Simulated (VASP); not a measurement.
A 70-atom supercell of AlN (wurtzite) holds Al vacancy with a neighbouring N vacancy in charge state +2. It is relaxed twice: without spin polarisation (0 μB, every level shared equally by both spins), and spin-polarised with the total moment held at 2 μB. An open-shell singlet, with opposite moments on different atoms, was not tried. These are PBE GGA, VASP's PBE PAW potentials (set 64) (plane waves; VASP 6.6.1) values and carry that method's errors. Numerical set-up: PREC = Normal, LREAL = Auto, ISYM = 0, NELECT = 278.0, EDIFF = 1E-5, 400 eV cut-off, 1×1×1 Γ-centred mesh, Gaussian smearing of 0.050 eV, potentials Al N.

The cell is charged, with a uniform compensating background. The supercell is sampled at Γ alone, which is coarse: total energies, pressure and levels can be off, energies of defects by several tenths of an eV.

### Question
Which spin state lies lower, and by how much?

### Answer
The state with 2 μB lies lower than the unpolarised one, by 0.44 eV. An open-shell singlet could lie closer to it.

The cell is a supercell with a defect, built from AlN (wurtzite).
